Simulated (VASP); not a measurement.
Level of theory: PBE GGA, VASP's PBE PAW potentials (set 64) (plane waves; VASP).

VASP ran on this input.

**KPOINTS**
```
Automatic mesh
0
Gamma
14 14 14
0 0 0
```

### INCAR
```
SYSTEM = VN
PREC = Accurate
ENCUT = 520
EDIFF = 1E-6
NELM = 100
ALGO = Normal
LREAL = .FALSE.
LASPH = .TRUE.
ISMEAR = 1
SIGMA = 0.1
GGA = PE
LMAXMIX = 4
LWAVE = .FALSE.
LCHARG = .FALSE.
IBRION = 2
ISIF = 3
NSW = 60
EDIFFG = -0.01
```

### POSCAR
```
VN
1
    0.0000000000     2.0592084143     2.0592084143
    2.0592084143     0.0000000000     2.0592084143
    2.0592084143     2.0592084143    -0.0000000000
V N
1 1
Direct
  1.0000000000   1.0000000000   0.0000000000
  0.5000000000   0.5000000000   0.5000000000
```

POTCAR, in this order: V_sv N (PBE.64 set). Program: vasp_std.

What VASP printed:

**OSZICAR**
```
       N       E                     dE             d eps       ncg     rms          rms(c)
DAV:   1     0.145278854454E+03    0.14528E+03   -0.10105E+04  2712   0.156E+03
DAV:   2    -0.170531337138E+02   -0.16233E+03   -0.15711E+03  2954   0.422E+02
DAV:   3    -0.245512059182E+02   -0.74981E+01   -0.74215E+01  2973   0.927E+01
DAV:   4    -0.246508326822E+02   -0.99627E-01   -0.99616E-01  3124   0.105E+01
DAV:   5    -0.246521157260E+02   -0.12830E-02   -0.12830E-02  3020   0.107E+00    0.300E+01
DAV:   6    -0.204549911298E+02    0.41971E+01   -0.32563E+01  3408   0.732E+01    0.987E+00
DAV:   7    -0.194490779787E+02    0.10059E+01   -0.84462E+00  3132   0.370E+01    0.974E+00
DAV:   8    -0.193215936390E+02    0.12748E+00   -0.84132E-01  2911   0.138E+01    0.132E+00
DAV:   9    -0.192996139448E+02    0.21980E-01   -0.61329E-02  2979   0.372E+00    0.337E-01
DAV:  10    -0.192987798837E+02    0.83406E-03   -0.51530E-03  2860   0.924E-01    0.316E-01
DAV:  11    -0.192985164651E+02    0.26342E-03   -0.17174E-03  2729   0.565E-01    0.129E-01
DAV:  12    -0.192985064476E+02    0.10017E-04   -0.37123E-04  2729   0.270E-01    0.660E-02
DAV:  13    -0.192984928254E+02    0.13622E-04   -0.43956E-05  2719   0.952E-02    0.952E-03
DAV:  14    -0.192984926547E+02    0.17065E-06   -0.11086E-06  1832   0.137E-02
   1 F= -.19298493E+02 E0= -.19298542E+02  d E =-.192985E+02
       N       E                     dE             d eps       ncg     rms          rms(c)
DAV:   1    -0.193001033360E+02   -0.16105E-02   -0.36355E-02  2709   0.304E+00    0.495E-01
DAV:   2    -0.192990122970E+02    0.10910E-02   -0.80519E-03  2704   0.142E+00    0.170E-01
DAV:   3    -0.192985235934E+02    0.48870E-03   -0.15257E-03  3072   0.494E-01    0.748E-02
DAV:   4    -0.192984782398E+02    0.45354E-04   -0.24220E-04  2929   0.205E-01    0.300E-02
DAV:   5    -0.192984757954E+02    0.24444E-05   -0.14735E-05  2749   0.452E-02    0.882E-03
DAV:   6    -0.192984742963E+02    0.14991E-05   -0.55680E-06  2714   0.219E-02    0.362E-03
DAV:   7    -0.192984743876E+02   -0.91290E-07   -0.21107E-07  1352   0.539E-03
   2 F= -.19298474E+02 E0= -.19298520E+02  d E =0.182671E-04
       N       E                     dE             d eps       ncg     rms          rms(c)
DAV:   1    -0.192990590309E+02   -0.58473E-03   -0.12200E-02  2709   0.176E+00    0.286E-01
DAV:   2    -0.192986887121E+02    0.37032E-03   -0.26509E-03  2709   0.815E-01    0.971E-02
DAV:   3    -0.192985317259E+02    0.15699E-03   -0.50223E-04  3077   0.282E-01    0.431E-02
DAV:   4    -0.192985162115E+02    0.15514E-04   -0.81280E-05  2929   0.120E-01    0.179E-02
DAV:   5    -0.192985164375E+02   -0.22598E-06   -0.49718E-06  2699   0.269E-02
   3 F= -.19298516E+02 E0= -.19298564E+02  d E =-.237828E-04
```

### OUTCAR
```
------------------------ aborting loop because EDIFF is reached ----------------------------------------
  FORCE on cell =-STRESS in cart. coord.  units (eV):
  Direction    XX          YY          ZZ          XY          YZ          ZX
  --------------------------------------------------------------------------------------
  Total       -0.0017055     -0.0017055     -0.0017055      0.0000000     -0.0000000      0.0000000
  in kB       -0.1562895     -0.1562895     -0.1562895      0.0000000     -0.0000000      0.0000000
  external PRESSURE =      -0.1562895 kB  Pullay stress =       0.0000000 kB
  volume of cell :       17.48
      direct lattice vectors                 reciprocal lattice vectors
     0.000000000  2.059987216  2.059987216    -0.242719953  0.242719953  0.242719953
     2.059987216 -0.000000000  2.059987216     0.242719953 -0.242719953  0.242719953
     2.059987216  2.059987216  0.000000000     0.242719953  0.242719953 -0.242719953
  FREE ENERGIE OF THE ION-ELECTRON SYSTEM (eV)
  ---------------------------------------------------
  free  energy   TOTEN  =       -19.2985164375 eV

  energy  without entropy=      -19.2986577449  energy(sigma->0) =      -19.29856354

 reached required accuracy - stopping structural energy minimisation
```
(Selected blocks of OUTCAR.)

File CONTCAR:
```
VN
   1.00000000000000
     0.0000000000000000    2.0599872164144473    2.0599872164144473
     2.0599872164144473   -0.0000000000000000    2.0599872164144473
     2.0599872164144473    2.0599872164144473    0.0000000000000000
  V               N
     1     1
Direct
     0.0000000000000000    0.0000000000000000    0.0000000000000000
     0.5000000000000000    0.5000000000000000    0.5000000000000000
```

**OUTCAR**
```
 val. band max:       11.9778467995   @ k =  -0.2857   0.3571   0.0714

 cond. band min:      12.0109479655   @ k =   0.2857   0.2143   0.0714


 Fermi energy:        11.9908613573

 k-point     1 :       0.0000    0.0000    0.0000
  band No.  band energies     occupation
      1     -53.4554      2.00000
      2     -27.0886      2.00000
      3     -27.0886      2.00000
      4     -27.0886      2.00000
      5      -5.9957      2.00000
      6       9.7502      2.00000
      7       9.7502      2.00000
      8       9.7502      2.00000
      9      10.4433      2.00000
     10      10.4433      2.00000
     11      10.4433      2.00000
     12      11.5091      2.00000
     13      11.5091      2.00000

 k-point     2 :       0.0714    0.0000    0.0000
  band No.  band energies     occupation
      1     -53.4518      2.00000
      2     -27.1141      2.00000
      3     -27.0911      2.00000
      4     -27.0911      2.00000
      5      -5.8915      2.00000
      6       9.0216      2.00000
      7       9.1687      2.00000
      8       9.1687      2.00000
      9      10.6057      2.00000
     10      10.6057      2.00000
     11      10.8818      2.00000
     12      12.0856     -0.03761
     13      12.0856     -0.03761

 k-point     3 :       0.1429    0.0000    0.0000
  band No.  band energies     occupation
      1     -53.4416      2.00000
      2     -27.1845      2.00000
      3     -27.0977      2.00000
      4     -27.0977      2.00000
      5      -5.5891      2.00000
      6       7.8231      2.00000
      7       8.2792      2.00000
      8       8.2792      2.00000
      9      10.8772      2.00000
     10      10.8772      2.00000
     11      11.3493      2.00000
     12      13.1561     -0.00000
     13      13.1561     -0.00000

 k-point     4 :       0.2143    0.0000    0.0000
  band No.  band energies     occupation
      1     -53.4269      2.00000
      2     -27.2848      2.00000
      3     -27.1071      2.00000
...
```

The structure was generated: VN was put into the rock salt type (Fm-3m), which need not be its known phase. This run relaxes it. Symmetry was kept, so distortions that lower it aren't found. The start is the result of an earlier pass. The run is not spin-polarised, so no magnetic state was tried. VASP warned that the highest band is occupied, so more bands are needed.
